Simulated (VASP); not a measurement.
# BClF₂: training a force field on the fly

BClF₂, molecule in box, 4 atoms in the cell. PBE, machine-learned force field trained on the fly; PAW potentials F, B, Cl (PBE set).

## Input

INCAR.step1:
```
ALGO = Fast
ANDERSEN_PROB = 0.1
EDIFF = 1E-5
ENCUT = 400
IBRION = 0
ISIF = 2
ISMEAR = 0
ISYM = 0
LCHARG = False
LREAL = False
LWAVE = False
MDALGO = 1
ML_CTIFOR = 1E-6
ML_ICRITERIA = 0
ML_LMLFF = True
ML_MODE = train
ML_NMDINT = 1
ML_WTSIF = 1E-10
NELM = 100
NELMIN = 4
NSW = 160
POTIM = 0.7
PREC = Normal
RANDOM_SEED = 898553 0 0
SIGMA = 0.05
TEBEG = 300
```

INCAR.step2:
```
ALGO = Fast
EDIFF = 1E-5
ENCUT = 400
IBRION = 0
ISIF = 2
ISMEAR = 0
ISYM = 0
LANGEVIN_GAMMA = 10 10 10
LCHARG = False
LREAL = False
LWAVE = False
MDALGO = 3
ML_CTIFOR = 0.02
ML_LMLFF = True
ML_MODE = train
ML_NMDINT = 2
ML_WTSIF = 1E-10
NELM = 100
NELMIN = 4
NSW = 2500
POTIM = 0.7
PREC = Normal
RANDOM_SEED = 924593 0 0
SIGMA = 0.05
TEBEG = 180
TEEND = 375
```

INCAR.step3:
```
ALGO = Fast
EDIFF = 1E-5
ENCUT = 400
ISMEAR = 0
ISYM = 0
LCHARG = False
LREAL = False
LWAVE = False
ML_LMLFF = True
ML_MODE = refit
ML_WTSIF = 1E-10
NELM = 100
NELMIN = 4
PREC = Normal
SIGMA = 0.05
```

INCAR.step4:
```
ENCUT = 400
IBRION = -1
ISMEAR = 0
ISYM = 0
LCHARG = False
LWAVE = False
ML_LMLFF = True
ML_MODE = run
NSW = 0
NWRITE = 2
PREC = Normal
SIGMA = 0.05
```

INCAR.step5:
```
ALGO = Fast
EDIFF = 1E-5
ENCUT = 400
ISMEAR = 0
ISYM = 0
LCHARG = False
LREAL = False
LWAVE = False
NELM = 100
NELMIN = 4
PREC = Normal
SIGMA = 0.05
```

INCAR.step6:
```
EDIFFG = -2E-4
ENCUT = 400
IBRION = 2
ISIF = 2
ISMEAR = 0
ISYM = 0
LCHARG = False
LWAVE = False
ML_LMLFF = True
ML_MODE = run
NSW = 300
NWRITE = 0
PREC = Normal
SIGMA = 0.05
```

INCAR.step9, as INCAR.step6 but for:
```
- EDIFFG = -2E-4
- IBRION = 2
- ISIF = 2
- NSW = 300
+ IBRION = 5
+ NFREE = 2
+ NSW = 1
+ POTIM = 0.01
```

KPOINTS:
```
k-points
0
Gamma
  1 1 1
```

POSCAR.step1:
```
BClF2
1.0
    8.5000000000      0.0000000000      0.0000000000
    0.0000000000      8.5000000000      0.0000000000
    0.0000000000      0.0000000000      7.5000000000
F B Cl
2 1 1
Direct
    0.4621352900      0.3773882400      0.4032000000
    0.3635588200      0.6226117600      0.4336800000
    0.4746764600      0.5200941100      0.4677733300
    0.6364411800      0.5726352900      0.5968000000
```

Commands (each step's output is kept before the next begins):
```
cat potpaw_PBE.64/F/POTCAR potpaw_PBE.64/B/POTCAR potpaw_PBE.64/Cl/POTCAR > POTCAR
cp INCAR.step1 INCAR
cp POSCAR.step1 POSCAR
mpirun -np 4 vasp_gam > vasp.out
cp ML_ABN ../ML_AB
cp CONTCAR POSCAR
cp ../ML_AB ML_AB
cp INCAR.step2 INCAR
mpirun -np 4 vasp_gam > vasp.out
cp ML_ABN ../ML_AB
cp CONTCAR POSCAR
cp ../ML_AB ML_AB
cp INCAR.step3 INCAR
mpirun -np 4 vasp_gam > vasp.out
cp ML_FFN ../ML_FF
cp ../ML_FF ML_FF
rm ML_AB
cp INCAR.step4 INCAR
mpirun -np 4 vasp_gam > vasp.out
cp INCAR.step5 INCAR
mpirun -np 4 vasp_gam > vasp.out
cp INCAR.step6 INCAR
cp POSCAR.step1 POSCAR
mpirun -np 4 vasp_gam > vasp.out
cp CONTCAR ../POSCAR.min
cp CONTCAR POSCAR
cp INCAR.step5 INCAR
mpirun -np 4 vasp_gam > vasp.out
cp INCAR.step4 INCAR
mpirun -np 4 vasp_gam > vasp.out
cp INCAR.step9 INCAR
mpirun -np 4 vasp_gam > vasp.out
# HESSEMAT: energy, positions and Cartesian Hessian from this step
cp HESSEMAT ../HESSEMAT
```

## Result

- Force error of the fit (eV/Å): 0.004
- Energy error of the fit (eV/atom): 0.0000
- DFT steps: 170

The training runs are MD at 180 to 375 K, 1.9 ps in all.

Between the last frame of the training run and the structure relaxed on the force field, the force field gives 0.097 eV and DFT 0.091 eV.

ML_LOGFILE.step1:
```
# STATUS This line describes the overall status of each step.
# STATUS
# STATUS nstep ..... MD time step or input structure counter
# STATUS state ..... One-word description of step action
# STATUS             - "accurate"  (1) : Errors are low, force field is used
# STATUS             - "threshold" (2) : Errors exceeded threshold, structure is sampled from ab initio
# STATUS             - "learning"  (3) : Stored configurations are used for training force field
# STATUS             - "critical"  (4) : Errors are high, ab initio sampling and learning is enforced
# STATUS             - "predict"   (5) : Force field is used in prediction mode only, no error checking
# STATUS             - "predfast"  (6) : Prediction mode only, no error checking, no error estimates
# STATUS             - "interval"  (7) : Errors exceeded threshold, but too close to last sampling (ML_NMDINT)
# STATUS is ........ Integer representation of above one-word description (integer in parenthesis)
# STATUS doabin .... Perform ab initio calculation (T/F)
# STATUS iff ....... Force field available (T/F, False after startup hints to possible convergence problems)
[... 34 lines left out ...]
BEEF                  157   7.31996140E-06   3.32010701E-03   1.61679165E-03   1.00000000E-06   6.06779189E-02   3.80843835E-02
BEEF                  158   7.33325265E-06   3.30403814E-03   1.62005031E-03   1.00000000E-06   6.10207086E-02   3.82586414E-02
BEEF                  159   7.38083096E-06   3.27388893E-03   1.62456067E-03   1.00000000E-06   6.12421383E-02   3.75242254E-02
BEEF                  160   7.34848756E-06   3.30756704E-03   1.64870846E-03   1.00000000E-06   6.33563999E-02   3.89311899E-02
ERR                   157   7.24156269E-05   7.77933985E-03   4.93369838E+00
ERR                   158   7.21000441E-05   7.72929719E-03   4.92021205E+00
ERR                   159   7.01941003E-05   7.74751204E-03   4.95644533E+00
ERR                   160   7.33341432E-05   7.91539174E-03   4.97314630E+00
```

ML_LOGFILE.step2:
```
# STATUS This line describes the overall status of each step.
# STATUS
# STATUS nstep ..... MD time step or input structure counter
# STATUS state ..... One-word description of step action
# STATUS             - "accurate"  (1) : Errors are low, force field is used
# STATUS             - "threshold" (2) : Errors exceeded threshold, structure is sampled from ab initio
# STATUS             - "learning"  (3) : Stored configurations are used for training force field
# STATUS             - "critical"  (4) : Errors are high, ab initio sampling and learning is enforced
# STATUS             - "predict"   (5) : Force field is used in prediction mode only, no error checking
# STATUS             - "predfast"  (6) : Prediction mode only, no error checking, no error estimates
# STATUS             - "interval"  (7) : Errors exceeded threshold, but too close to last sampling (ML_NMDINT)
# STATUS is ........ Integer representation of above one-word description (integer in parenthesis)
# STATUS doabin .... Perform ab initio calculation (T/F)
# STATUS iff ....... Force field available (T/F, False after startup hints to possible convergence problems)
[... 32 lines left out ...]
SPRSC                2295       170       170 F         51        45 B         32        28 Cl        26        23
BEEF                 2497   1.30219358E-05   4.32930669E-03   1.90528879E-03   2.00000000E-02   8.63557498E-02   4.75022410E-02
BEEF                 2498   1.30364116E-05   4.27459151E-03   1.89334081E-03   2.00000000E-02   8.70401146E-02   4.78250502E-02
BEEF                 2499   1.30031311E-05   4.18409498E-03   1.86908831E-03   2.00000000E-02   8.77267164E-02   4.81566433E-02
BEEF                 2500   1.29287204E-05   4.08106897E-03   1.84096287E-03   2.00000000E-02   8.84861019E-02   4.85375823E-02
ERR                     0   7.33268895E-05   7.91387232E-03   4.97559884E+00
ERR                  2253   7.98297757E-05   9.99775605E-03   4.58702274E+00
ERR                  2295   7.85113418E-05   9.60224690E-03   4.71206169E+00
```

ML_LOGFILE.step3:
```
# STATUS This line describes the overall status of each step.
# STATUS
# STATUS nstep ..... MD time step or input structure counter
# STATUS state ..... One-word description of step action
# STATUS             - "accurate"  (1) : Errors are low, force field is used
# STATUS             - "threshold" (2) : Errors exceeded threshold, structure is sampled from ab initio
# STATUS             - "learning"  (3) : Stored configurations are used for training force field
# STATUS             - "critical"  (4) : Errors are high, ab initio sampling and learning is enforced
# STATUS             - "predict"   (5) : Force field is used in prediction mode only, no error checking
# STATUS             - "predfast"  (6) : Prediction mode only, no error checking, no error estimates
# STATUS             - "interval"  (7) : Errors exceeded threshold, but too close to last sampling (ML_NMDINT)
# STATUS is ........ Integer representation of above one-word description (integer in parenthesis)
# STATUS doabin .... Perform ab initio calculation (T/F)
# STATUS iff ....... Force field available (T/F, False after startup hints to possible convergence problems)
[... 20 lines left out ...]
# BEEF bee_ave_stress ... Bayesian error estimate of stresses (average) (kB)
# BEEF              nstep       bee_energy    bee_max_force    bee_ave_force        threshold   bee_max_stress   bee_ave_stress
# BEEF                  2                3                4                5                6                7                8
# SPRSC This line shows the results of sparsification regarding the number
# SPRSC of reference structures and local reference configurations.
# SPRSC
STATUS                  0  learning  3      T      F         0         0
STATUS                  1  accurate  1      F      T         1         1
SPRSC                   0       170       170 F         45        45 B         28        28 Cl        23        23
ERR                     0   3.94500638E-05   4.22978447E-03   4.79754108E+00
```

VASP 6.6.1 took 177 s on 4 cores (Intel Xeon Platinum 8488C (Sapphire Rapids)), a shared host.
